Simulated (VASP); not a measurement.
Method: PBE GGA, VASP's PBE PAW potentials (set 64) (plane waves; VASP).

VASP ran on this input.

**KPOINTS**
```
Automatic mesh
0
Gamma
10 10 10
0 0 0
```

**INCAR**
```
SYSTEM = Si2W
ALGO = Normal
NBANDS = 75
ENCUT = 300   ! plane-wave cut-off (eV)
GGA = PE
ISMEAR = -1
LASPH = .TRUE.   ! aspherical one-centre terms
SIGMA = 0.1
LWAVE = .FALSE.
EDIFF = 1E-6   ! SCF stop (eV)
ISIF = 2   ! forces and stress, cell fixed
LMAXMIX = 6   ! l cut-off of mixed one-centre charges
LREAL = .FALSE.   ! projection in real space or not
LCHARG = .FALSE.
PREC = Accurate
NELM = 100   ! most electronic steps
```

File POSCAR:
```
Si2W
1
   -1.5848620000     1.5848620000     3.8464160000
    1.5848620000    -1.5848620000     3.8464160000
    1.5848620000     1.5848620000    -3.8464160000
Si W
2 1
Direct
  0.3349900000   0.3349900000   0.0000000000
  0.6650100000   0.6650100000   0.0000000000
  0.0000000000   0.0000000000   0.0000000000
```

POTCAR, in this order: Si W_sv (PBE.64 set). Program: vasp_std.

Output

**OSZICAR**
```
       N       E                     dE             d eps       ncg     rms          rms(c)
DAV:   1     0.112255120720E+03    0.11226E+03   -0.36842E+03 15359   0.202E+02
DAV:   2    -0.204682203971E+02   -0.13272E+03   -0.12510E+03 17379   0.830E+01
DAV:   3    -0.254944452919E+02   -0.50262E+01   -0.49662E+01 18162   0.165E+01
DAV:   4    -0.255047927351E+02   -0.10347E-01   -0.10346E-01 17536   0.703E-01
DAV:   5    -0.255047987188E+02   -0.59837E-05   -0.59823E-05 17783   0.169E-02    0.278E+01
DAV:   6    -0.247917557161E+02    0.71304E+00   -0.12947E+00 16893   0.304E+00    0.103E+01
DAV:   7    -0.247064756402E+02    0.85280E-01   -0.73637E-02 16909   0.457E-01    0.485E+00
DAV:   8    -0.246862109140E+02    0.20265E-01   -0.14574E-02 17365   0.379E-01    0.350E-01
DAV:   9    -0.246857668223E+02    0.44409E-03   -0.45021E-04 17109   0.686E-02    0.147E-01
DAV:  10    -0.246857174209E+02    0.49401E-04   -0.87647E-05 17869   0.205E-02    0.631E-02
DAV:  11    -0.246857159865E+02    0.14344E-05   -0.67212E-06 17093   0.558E-03    0.104E-02
DAV:  12    -0.246857152645E+02    0.72202E-06   -0.12150E-07 12189   0.851E-04
   1 F= -.24685715E+02 E0= -.24680284E+02  d E =-.108620E-01
```

File OUTCAR:
```
------------------------ aborting loop because EDIFF is reached ----------------------------------------
  FORCE on cell =-STRESS in cart. coord.  units (eV):
  Direction    XX          YY          ZZ          XY          YZ          ZX
  --------------------------------------------------------------------------------------
  Total        3.2590916      3.2590916      4.1843151      0.0000000      0.0000000      0.0000000
  in kB      135.1163811    135.1163811    173.4745697      0.0000000      0.0000000      0.0000000
  external PRESSURE =     147.9024440 kB  Pullay stress =       0.0000000 kB
  volume of cell :       38.65
      direct lattice vectors                 reciprocal lattice vectors
    -1.584862000  1.584862000  3.846416000     0.000000000  0.315484881  0.129991140
     1.584862000 -1.584862000  3.846416000     0.315484881  0.000000000  0.129991140
     1.584862000  1.584862000 -3.846416000     0.315484881  0.315484881  0.000000000
 POSITION                                       TOTAL-FORCE (eV/Angst)
 -----------------------------------------------------------------------------------
      0.00000      0.00000      2.57702         0.000000      0.000000     -0.245757
      0.00000      0.00000      5.11581         0.000000      0.000000      0.245757
      0.00000      0.00000      0.00000        -0.000000     -0.000000      0.000000
 -----------------------------------------------------------------------------------
    total drift:                               -0.000000      0.000000      0.000000
  FREE ENERGIE OF THE ION-ELECTRON SYSTEM (eV)
  ---------------------------------------------------
  free  energy   TOTEN  =       -24.6857152645 eV

  energy  without entropy=      -24.6748532452  energy(sigma->0) =      -24.68028425
```
(Selected blocks of OUTCAR.)

**OUTCAR**
```
 val. band max:       12.6068494716   @ k =   0.5000   0.5000   0.3000

 cond. band min:      12.6578597033   @ k =  -0.4000   0.4000   0.4000


 Fermi energy:        12.6153470973

 k-point     1 :       0.0000    0.0000    0.0000
  band No.  band energies     occupation
      1     -61.1094      2.00000
      2     -25.4230      2.00000
      3     -25.3879      2.00000
      4     -25.3879      2.00000
      5      -1.8380      2.00000
      6       5.4682      2.00000
      7       8.9957      2.00000
      8       9.0751      2.00000
      9       9.6391      2.00000
     10       9.6391      2.00000
     11      13.2488      0.00354
     12      15.4110      0.00000
     13      15.6514      0.00000
     14      15.7777      0.00000
     15      15.7777      0.00000
     16      17.5434      0.00000
     17      18.6710      0.00000
     18      18.6710      0.00000
     19      21.8327      0.00000
     20      26.6798      0.00000
     21      27.4562      0.00000
     22      27.6640      0.00000
     23      27.6640      0.00000
     24      29.0483      0.00000
     25      29.7637      0.00000
     26      29.7637      0.00000
     27      30.3299      0.00000
     28      30.4540      0.00000
     29      31.8973      0.00000
     30      31.8973      0.00000
     31      35.3252      0.00000
     32      38.8571      0.00000
     33      40.5212      0.00000
     34      40.6096      0.00000
     35      43.1020      0.00000
     36      43.1020      0.00000
     37      46.4468      0.00000
     38      48.5526      0.00000
     39      48.5526      0.00000
     40      48.6214      0.00000
     41      48.7635      0.00000
     42      50.0037      0.00000
     43      52.4817      0.00000
     44      52.4817      0.00000
     45      52.8223      0.00000
     46      53.2672      0.00000
     47      53.8773      0.00000
     48      57.9561      0.00000
     49      57.9561      0.00000
     50      57.9606      0.00000
     51      62.5278      0.00000
...
```

At this cut-off the stress carries a Pulay error, which pulls relaxed volumes low. Unless said otherwise, spin-orbit coupling is left out, though it shifts the bands of the heavy elements here.

The structure comes from a computed database's Si2W entry; how it stands against other phases isn't given here. The cell was scaled from the entry's and is compressed, which is why the pressure is so high; it was not relaxed at this level. The run is one of a series of settings (NBANDS = 75 against the base run), some of them coarse on purpose.
